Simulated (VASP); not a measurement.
VASP ran on this input.

**POSCAR**
```
Fe
1
   -1.4367651227     1.4155321406     1.4367651227
    1.3942991585    -1.4155321406     1.3942991585
    1.4367651227     1.4155321406    -1.4367651227
Fe
1
Direct
  0.0000000000   0.0000000000   0.0000000000
```

**INCAR**
```
# general
SYSTEM   =  Fe
PREC     =  Accurate
ENCUT    =  480   # plane-wave cut-off (eV)
LREAL    =  .False.   # projection in real space or not
LASPH    =  .True.   # aspherical one-centre terms

# electronic loop
EDIFF    =  1E-7
NELM     =  100
ALGO     =  Normal   # blocked Davidson
LMAXMIX  =  4

# smearing
ISMEAR   =  1   # Methfessel-Paxton
SIGMA    =  0.1

# functional
GGA      =  PE

# spin
ISPIN    =  2
MAGMOM   =  2.2

# ions
ISIF     =  2   # forces and stress, cell fixed

# output
LWAVE    =  .False.
LCHARG   =  .False.
LORBIT   =  10
```

File KPOINTS:
```
Automatic mesh
0
Gamma
16 16 16
0 0 0
```

POTCAR, in this order: Fe (PBE.64 set). Program: vasp_std.

**Question.** Translate this PBE calculation to Quantum ESPRESSO's pw.x.

**Answer.** One equivalent input (not run):
```
&CONTROL
  calculation = 'scf'
  pseudo_dir = './pseudo'
  outdir = './out'
  tprnfor = .true.
  tstress = .true.
/
&SYSTEM
  ibrav = 0
  nat = 1
  ntyp = 1
  ecutwfc = 90
  occupations = 'smearing'
  smearing = 'methfessel-paxton'
  degauss = 0.00735
  input_dft = 'pbe'
  nspin = 2
  starting_magnetization(1) = 0.22
/
&ELECTRONS
  conv_thr = 7.3e-09
  electron_maxstep = 100
/
ATOMIC_SPECIES
  Fe 55.845 Fe.upf
CELL_PARAMETERS angstrom
    -1.4367651    1.4155321    1.4367651
     1.3942992   -1.4155321    1.3942992
     1.4367651    1.4155321   -1.4367651
ATOMIC_POSITIONS crystal
  Fe   0.0000000  0.0000000  0.0000000
K_POINTS automatic
  16 16 16 0 0 0
```
The two are equivalent in intent, not identical: the potentials are each code's own (VASP's PAW set, PseudoDojo norm-conserving files in pw.x), so ENCUT and ecutwfc are chosen apart and not converted; conv_thr bounds pw.x's estimated SCF error, while EDIFF bounds the energy change between steps; starting_magnetization is a fraction of the valence charge and MAGMOM a moment in μB, so they match only roughly.

The compound is Fe in the bcc structure. This cell was strained or had an atom moved on purpose.
